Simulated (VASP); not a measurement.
Level of theory: PBEsol GGA, VASP's PBE PAW potentials (set 64) (plane waves; VASP).

The input files of a VASP run:

File KPOINTS:
```
Automatic mesh
0
Gamma
1 1 1
0 0 0
```

**INCAR**
```
SYSTEM  =  Hg atom
PREC  =  Normal; ENCUT  =  520; LREAL  =  .False.
LASPH  =  .True.; ISYM  =  0
EDIFF  =  1E-6; NELM  =  200; ALGO  =  All
LMAXMIX  =  6
ISMEAR  =  0; SIGMA  =  0.01
GGA  =  PS
ISPIN  =  2; MAGMOM  =  0; NUPDOWN  =  0
LWAVE  =  .False.; LCHARG  =  .False.; LORBIT  =  10
```

### POSCAR
```
Hg atom
1
   12.0000000000     0.0000000000     0.0000000000
    0.0000000000    12.5000000000     0.0000000000
    0.0000000000     0.0000000000    13.0000000000
Hg
1
Direct
  0.0000000000   0.0000000000   0.0000000000
```

POTCAR, in this order: Hg (PBE.64 set). Program: vasp_gam. Read from the step before: WAVECAR.

What VASP printed:

### OSZICAR
```
       N       E                     dE             d eps       ncg     rms           ort
SDA:   1    -0.133480994025E-01   -0.13348E-01    0.00000E+00    10   0.660E-02   0.000E+00
CGA:   2    -0.154518635650E-01   -0.21038E-02   -0.21000E-02    10   0.602E-03   0.340E-04
CGA:   3    -0.156890857613E-01   -0.23722E-03   -0.23546E-03    10   0.169E-03   0.101E-04
CGA:   4    -0.157438772555E-01   -0.54791E-04   -0.54828E-04    10   0.524E-04  -0.516E-06
CGA:   5    -0.157570300457E-01   -0.13153E-04   -0.13123E-04    10   0.767E-05   0.235E-05
CGA:   6    -0.157602599156E-01   -0.32299E-05   -0.32400E-05    10   0.170E-05  -0.576E-07
CGA:   7    -0.157609408352E-01   -0.68092E-06   -0.72324E-06    10   0.491E-06  -0.244E-06
   1 F= -.15760941E-01 E0= -.15760941E-01  d E =-.146615E-22  mag=     0.0000
```

File OUTCAR:
```
------------------------ aborting loop because EDIFF is reached ----------------------------------------
  FORCE on cell =-STRESS in cart. coord.  units (eV):
  Direction    XX          YY          ZZ          XY          YZ          ZX
  --------------------------------------------------------------------------------------
  Total       -0.0162623     -0.0146755     -0.0172707     -0.0000000      0.0000000      0.0000000
  in kB       -0.0133616     -0.0120578     -0.0141901     -0.0000000      0.0000000      0.0000000
  external PRESSURE =      -0.0132032 kB  Pullay stress =       0.0000000 kB
  volume of cell :     1950.00
      direct lattice vectors                 reciprocal lattice vectors
    12.000000000  0.000000000  0.000000000     0.083333333  0.000000000  0.000000000
     0.000000000 12.500000000  0.000000000     0.000000000  0.080000000  0.000000000
     0.000000000  0.000000000 13.000000000     0.000000000  0.000000000  0.076923077
 POSITION                                       TOTAL-FORCE (eV/Angst)
 -----------------------------------------------------------------------------------
      0.00000      0.00000      0.00000         0.000000      0.000000      0.000000
 -----------------------------------------------------------------------------------
    total drift:                                0.000000      0.000000      0.000000
  FREE ENERGIE OF THE ION-ELECTRON SYSTEM (eV)
  ---------------------------------------------------
  free  energy   TOTEN  =        -0.0157609408 eV

  energy  without entropy=       -0.0157609408  energy(sigma->0) =       -0.01576094

 total charge

# of ion       s       p       d       tot
------------------------------------------
    1        1.068   0.000   9.374  10.442

 magnetization (x)

# of ion       s       p       d       tot
------------------------------------------
    1        0.000  -0.000   0.000   0.000
```
(Selected blocks of OUTCAR.)

The atom is in its closed-shell ground state, with the 5d and 6s shells full.

The cell is a free atom in a box.
